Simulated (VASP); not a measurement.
Method: LDA (Ceperley-Alder, Perdew-Zunger), VASP's LDA PAW potentials (set 64) (plane waves; VASP).

VASP input:

**POSCAR**
```
WO3
1
    3.7912062405     0.0000000000    -0.0000000000
    0.0000000000     3.7912062405     0.0000000000
    0.0000000000     0.0000000000     3.7912062405
W O
1 3
Direct
  0.0000000000   0.0000000000   0.0000000000
  0.5000000000   0.0000000000   0.0000000000
  0.0000000000   0.0000000000   0.5000000000
  0.0000000000   0.5000000000   0.0000000000
```

**KPOINTS**
```
Automatic mesh
0
Gamma
5 5 5
0 0 0
```

**INCAR**
```
SYSTEM = WO3
PREC = Accurate
ENCUT = 520
EDIFF = 1E-6
NELM = 100
ALGO = Normal
LREAL = .FALSE.
LASPH = .TRUE.
ISMEAR = 0
SIGMA = 0.05
LMAXMIX = 6
LWAVE = .FALSE.
LCHARG = .FALSE.
IBRION = 2
ISIF = 3
NSW = 60
EDIFFG = -0.02
```

POTCAR, in this order: W_sv O (LDA.64 set). Program: vasp_std.

Problem. Predict the energy per atom (σ→0).

Solution. 
The energy per atom (σ→0) comes out as -9.926 eV/atom. The volume hardly changes from the start and ends at 13.60 Å^3/atom.

**OSZICAR**
```
...
DAV:   1    -0.397059359566E+02   -0.22682E-02   -0.52742E-02   416   0.265E+00    0.663E-01
DAV:   2    -0.397044129630E+02    0.15230E-02   -0.33921E-03   404   0.548E-01    0.218E-01
DAV:   3    -0.397040788703E+02    0.33409E-03   -0.12191E-03   416   0.299E-01    0.537E-02
DAV:   4    -0.397040780934E+02    0.77687E-06   -0.71225E-05   432   0.778E-02    0.360E-02
DAV:   5    -0.397040763918E+02    0.17016E-05   -0.45918E-06   400   0.194E-02    0.121E-02
DAV:   6    -0.397040741438E+02    0.22480E-05   -0.85719E-06   408   0.203E-02    0.260E-03
DAV:   7    -0.397040740693E+02    0.74559E-07   -0.31285E-07   212   0.405E-03
   3 F= -.39704074E+02 E0= -.39704074E+02  d E =-.832904E-04
```

The structure was generated: WO3 was put into the ReO3 type (Pm-3m), which need not be its known phase. This run relaxes it. Symmetry was kept, so distortions that lower it aren't found. The start is the result of an earlier pass.
